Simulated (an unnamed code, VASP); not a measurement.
# Al2HN2F3 (F-AlN-F chair under F-AlN-H chair, AA): VASP beside the unnamed code, part 2 of 2

Wanted: the spread between two codes on one cell, functional and k mesh.  The cell is taken from a series of runs on this material, whose earlier steps may have relaxed or scaled it; both programs get it as it stands.

VASP 6.6.1 and the unnamed code.

So far: The starting structure; the unnamed code: relaxation, PBE with D3(BJ).

### Step 3. VASP: single point, PBE with D3(BJ)

Level of this step: PBE with D3(BJ); plane waves and PAW (F, N, Al, H) (VASP).

The same cell, functional, mesh and smearing now go to VASP, with its own data sets and cutoff.

Lines of VASP's logs that name or quote its potential files are left out.

The input, INCAR:

```
SYSTEM = Al2HN2F3
PREC = Accurate
ENCUT = 520
EDIFF = 1E-06
NELM = 120
ISMEAR = -1
SIGMA = 0.05
LREAL = .FALSE.
ALGO = Normal
GGA = PE
IVDW = 12
NBANDS = 27
LORBIT = 11
LWAVE = .FALSE.
LCHARG = .FALSE.
ISIF = 2
LDIPOL = .TRUE.
IDIPOL = 3
DIPOL = 0.5 0.5 0.498
LVHAR = .TRUE.
LASPH = .TRUE.
GGA_COMPAT = .FALSE.
NELMDL = -8
KPAR = 2
```

The input, POSCAR:

```
Al2HN2F3
1.0
    3.1680000000      0.0000000000      0.0000000000
   -1.5840000000      2.7435680000      0.0000000000
    0.0000000000      0.0000000000     50.2400000000
F N Al H
3 2 2 1
Direct
    0.6666667274      0.3333334548      0.4040605096
    0.3333334548      0.6666669097      0.4777070064
    0.3333334548      0.6666669097      0.5959394904
    0.6666667274      0.3333334548      0.4295382166
    0.6666667274      0.3333334548      0.5477707006
    0.3333334548      0.6666669097      0.4422770701
    0.3333334548      0.6666669097      0.5605095541
    0.6666667274      0.3333334548      0.5274681529
```

The input, KPOINTS:

```
Automatic mesh
0
Gamma
12 12 1
0 0 0
```

PAW data sets: F, N, Al and H (PBE family, release 64).

Started as:

```sh
> mpirun -np 2 vasp_std
```

Numbers of over 12 decimals in the logs are rounded to 6 here.

The program printed:

```text
[banner, memory and clock lines left out]
running    2 mpi-ranks, on    1 nodes
 distrk:  each k-point on    1 cores,    2 groups
 distr:  one band on    1 cores,    1 groups

 POSCAR found type information on POSCAR F N AlH
 POSCAR found :  4 types and       8 ions
 LDA part: xc-table for (Slater+PW92), standard interpolation
|                                                                             |
|           W    W    AA    RRRRR   N    N  II  N    N   GGGG   !!!           |
|           W    W   A  A   R    R  NN   N  II  NN   N  G    G  !!!           |
|           W    W  A    A  R    R  N N  N  II  N N  N  G       !!!           |
|           W WW W  AAAAAA  RRRRR   N  N N  II  N  N N  G  GGG   !            |
|           WW  WW  A    A  R   R   N   NN  II  N   NN  G    G                |
|           W    W  A    A  R    R  N    N  II  N    N   GGGG   !!!           |
|                                                                             |
|     One of the lattice vectors is very long (>50 A), but AMIN is rather     |
|     large. This can spoil convergence since charge sloshing might occur     |
|     along the long lattice vector. If problems with convergence are         |
|     observed, try to decrease AMIN to a smaller value (e.g. 0.01).          |
|     Note: This warning only applies if the self-consistency cycle is        |
|     used.                                                                   |
|                                                                             |

 POSCAR, INCAR and KPOINTS ok, starting setup
 FFT: planning ... GRIDC
 FFT: planning ... GRID_SOFT
 FFT: planning ... GRID
 WAVECAR not read
 entering main loop
       N       E                     dE             d eps       ncg     rms          rms(c)
DAV:   1     0.363515039973E+03    0.36352E+03   -0.14685E+04  1170   0.104E+03
DAV:   2     0.164744133610E+02   -0.34704E+03   -0.32968E+03  1577   0.249E+02
DAV:   3    -0.483553075060E+02   -0.64830E+02   -0.64190E+02  1173   0.122E+02
DAV:   4    -0.501415958159E+02   -0.17863E+01   -0.17803E+01  1368   0.242E+01
DAV:   5    -0.501635071565E+02   -0.21911E-01   -0.21901E-01  1307   0.256E+00
DAV:   6    -0.501640586750E+02   -0.55152E-03   -0.55136E-03  1448   0.423E-01
DAV:   7    -0.501640754626E+02   -0.16788E-04   -0.16783E-04  1331   0.587E-02
DAV:   8    -0.501640761349E+02   -0.67229E-06   -0.67235E-06  1258   0.118E-02    0.143E+01
DAV:   9    -0.444518360318E+02    0.57122E+01   -0.17056E+01  1252   0.245E+01    0.607E+00
DAV:  10    -0.441935980410E+02    0.25824E+00   -0.14834E+00  1199   0.667E+00    0.382E+00
DAV:  11    -0.442200758107E+02   -0.26478E-01   -0.25186E+00  1406   0.482E+00    0.344E+00
DAV:  12    -0.441890034261E+02    0.31072E-01   -0.49478E+00  1308   0.505E+00    0.179E+00
DAV:  13    -0.441769893642E+02    0.12014E-01   -0.73545E-02  1312   0.156E+00    0.129E+00
DAV:  14    -0.441205670750E+02    0.56422E-01   -0.55788E-02  1306   0.179E+00    0.718E-01
[...]
DAV:  21    -0.440576817722E+02   -0.10227E-03   -0.24190E-05  1133   0.291E-02    0.597E-03
DAV:  22    -0.440577745573E+02   -0.92785E-04   -0.12251E-05  1101   0.176E-02    0.972E-03
DAV:  23    -0.440578318882E+02   -0.57331E-04   -0.65713E-06  1040   0.148E-02    0.348E-03
DAV:  24    -0.440578853485E+02   -0.53460E-04   -0.57140E-06   936   0.104E-02    0.474E-03
DAV:  25    -0.440579015534E+02   -0.16205E-04   -0.14555E-06  1002   0.613E-03    0.378E-03
DAV:  26    -0.440579156797E+02   -0.14126E-04   -0.14982E-06   882   0.679E-03    0.697E-03
DAV:  27    -0.440579194002E+02   -0.37205E-05   -0.40018E-07   976   0.469E-03    0.741E-04
DAV:  28    -0.440579199607E+02   -0.56047E-06   -0.65253E-08   851   0.162E-03
   1 F= -.44762358E+02 E0= -.44755145E+02  d E =-.144262E-01
```

Parts of OUTCAR (step 3):

```text
ion  position               nearest neighbor table
   1  0.667  0.333  0.404-   4 1.28
   2  0.333  0.667  0.478-   6 1.78
   3  0.333  0.667  0.596-   7 1.78
   4  0.667  0.333  0.430-   1 1.28   6 1.94   6 1.94   6 1.94
   5  0.667  0.333  0.548-   8 1.02   7 1.94   7 1.94   7 1.94
   6  0.333  0.667  0.442-   2 1.78   4 1.94   4 1.94   4 1.94
   7  0.333  0.667  0.561-   3 1.78   5 1.94   5 1.94   5 1.94
   8  0.667  0.333  0.527-   5 1.02

  LATTYP: Found a hexagonal cell.
 ALAT       =     3.1680000000
 C/A-ratio  =    15.8585858586

 Subroutine GETGRP returns: Found  6 space group operations
 (whereof  6 operations were pure point group operations)

The static configuration has the point symmetry C_3v.

 Found     19 irreducible k-points:

   k-points           NKPTS =     19   k-points in BZ     NKDIM =     19   number of bands    NBANDS=     27

   dimension x,y,z NGX =    24 NGY =   24 NGZ =  378
   dimension x,y,z NGXF=    48 NGYF=   48 NGZF=  756

   ENCUT  =  520.0 eV  38.22 Ry    6.18 a.u.   5.89  5.89 93.41*2*pi/ulx,y,z

   NELECT =      38.0000    total number of electrons

 k-points in reciprocal lattice and weights: Automatic mesh
   0.00000000  0.00000000  0.00000000       0.007
   0.08333333 -0.00000000  0.00000000       0.042
   0.16666667 -0.00000000  0.00000000       0.042
   0.25000000 -0.00000000  0.00000000       0.042
   0.33333333 -0.00000000  0.00000000       0.042
   0.41666667 -0.00000000  0.00000000       0.042
   0.50000000 -0.00000000  0.00000000       0.021
   0.08333333  0.08333333  0.00000000       0.042
   0.16666667  0.08333333  0.00000000       0.083
[...]
0.33333333  0.25000000  0.00000000       0.083
   0.33333333  0.33333333  0.00000000       0.014

 dipolmoment           0.000000      0.000000      0.390100 electrons x Angstroem

 average (electrostatic) potential at core
       1 -89.4592       2 -85.3637       3 -80.9763       4 -77.7053       5 -71.9970
       6 -87.4074       7 -83.1327       8 -43.0872

 E-fermi :  -4.9830

 k-point     1 :       0.0000    0.0000    0.0000
  band No.  band energies     occupation
    ...
     16      -5.8922      2.00000
     17      -5.8922      2.00000
     18      -5.2508      1.99060
     19      -5.0355      1.48201
     20      -5.0355      1.48201
     21      -4.1169      0.00000
     22      -2.2661      0.00000
     23      -1.7844      0.00000
     24      -1.4416      0.00000
     25      -0.9523      0.00000
    ...

 k-point     2 :       0.0833   -0.0000    0.0000
  band No.  band energies     occupation
    ...
     16      -6.1963      2.00000
     17      -5.9583      2.00000
     18      -5.1289      1.89750
     19      -5.0457      1.55640
     20      -5.0263      1.40847
     21      -3.9089      0.00000
     22      -2.1240      0.00000
     23      -1.6451      0.00000
     24      -1.3008      0.00000
     25      -0.7735      0.00000
    ...

 k-point     3 :       0.1667   -0.0000    0.0000
  band No.  band energies     occupation
    ...
     15      -7.2547      2.00000
     16      -6.5712      2.00000
     17      -6.1292      2.00000
     18      -5.3562      1.99885
     19      -5.0767      1.73407
     20      -4.5005      0.00013
     21      -3.3885      0.00000
     22      -1.7043      0.00000
     23      -1.2284      0.00000
     24      -0.8836      0.00000
    ...

 Edisp (eV)   -0.70444

  Total      -0.63993    -0.63993     1.85377     0.00000     0.00000     0.00000
  in kB      -2.34797    -2.34797     6.80167     0.00000     0.00000     0.00000
  external pressure =        0.70 kB  Pullay stress =        0.00 kB

  energy-cutoff  :      520.00
  volume of cell :      436.67
      direct lattice vectors                 reciprocal lattice vectors
     3.168000000  0.000000000  0.000000000     0.315656566  0.182244435  0.000000000
    -1.584000000  2.743568000  0.000000000     0.000000000  0.364488870  0.000000000
     0.000000000  0.000000000 50.240000000     0.000000000  0.000000000  0.019904459

 POSITION                                       TOTAL-FORCE (eV/Angst)
 -----------------------------------------------------------------------------------
      1.58400      0.91452     20.30000        -0.000000      0.000000     -8.991693
     -0.00000      1.82905     24.00000         0.000000      0.000000     -2.589393
     -0.00000      1.82905     29.94000         0.000000     -0.000000     -2.680322
      1.58400      0.91452     21.58000        -0.000000      0.000000      8.686492
      1.58400      0.91452     27.52000        -0.000000      0.000000      0.617195
     -0.00000      1.82905     22.22000         0.000000      0.000000      2.989362
     -0.00000      1.82905     28.16000         0.000000      0.000000      2.346580
      1.58400      0.91452     26.50000         0.000000      0.000000     -0.378220
 -----------------------------------------------------------------------------------
    total drift:                                0.000001     -0.003711      0.001541

  FREE ENERGIE OF THE ION-ELECTRON SYSTEM (eV)
  ---------------------------------------------------
  free  energy   TOTEN  =       -44.7623576665 eV

  energy  without entropy=      -44.7479314835  energy(sigma->0) =      -44.75514457

 vacuum level on the upper side and lower side of the slab         6.248        -1.874

 total charge
# of ion       s       p       d       tot
------------------------------------------
    1        1.755   4.393   0.000   6.148
    2        1.741   4.325   0.000   6.067
    3        1.745   4.297   0.000   6.042
    4        1.224   2.619   0.000   3.842
    5        1.219   2.667   0.000   3.887
    6        0.363   0.404   0.000   0.767
    7        0.351   0.395   0.000   0.745
    8        0.635   0.086   0.000   0.720
--------------------------------------------------
tot          9.032  19.187   0.000  28.219

[... 3 further parts left out ...]
```

### Step 4. Comparison

Known differences besides the PAW data sets themselves: the unnamed code cuts the interaction across the vacuum, VASP repeats the sheet with a dipole correction; the cutoff is 420 eV in the unnamed code and 520 eV in VASP. Total energies have different zeros and are not compared.

Forces (eV/Å; atoms numbered as in POSCAR):

| atom | unnamed code x, y, z | VASP x, y, z |
| --- | --- | --- |
| F1 | 0.000, 0.000, -8.378 | 0.000, 0.000, -8.992 |
| F2 | 0.000, 0.000, -2.670 | 0.000, 0.000, -2.589 |
| F3 | 0.000, 0.000, -2.762 | 0.000, 0.000, -2.680 |
| N4 | 0.000, 0.000, 8.074 | 0.000, 0.000, 8.686 |
| N5 | 0.000, 0.000, 0.598 | 0.000, 0.000, 0.617 |
| Al6 | 0.000, 0.000, 3.067 | 0.000, 0.000, 2.989 |
| Al7 | 0.000, 0.000, 2.434 | 0.000, 0.000, 2.347 |
| H8 | 0.000, 0.000, -0.363 | 0.000, 0.000, -0.378 |

The forces differ by 180 meV/Å r.m.s., which is 6.5 % of the r.m.s. force of 2.78 eV/Å (both taken over all components).

### Step 5. Outcome

```
r.m.s. force difference (single point, PBE with D3(BJ)) : 6.5 % of the r.m.s. force
```

The r.m.s. force difference is 6.5 % of the r.m.s. force (single point, PBE with D3(BJ)), beyond the 3 % picked in this series as the mark of a large difference. No further run finished for the single point, PBE with D3(BJ) pair, so its cause stays open. 1 further run on this material is not shown. Differences of this kind measure data sets and numerical settings, not the functional's error against experiment.

[Lines on the potential files, build, host, timing and source positions are cut from VASP's logs without a mark.]

[Logs are printed without paths, hosts, clocks, repeated set-up lines and the standing remarks that a program may print on its own settings, such as how far it seeks lower states.]

[Hosts, paths, dates, database ids (printed as entryN), source tags and the programs' standing remarks are cut or masked in the printed files.]
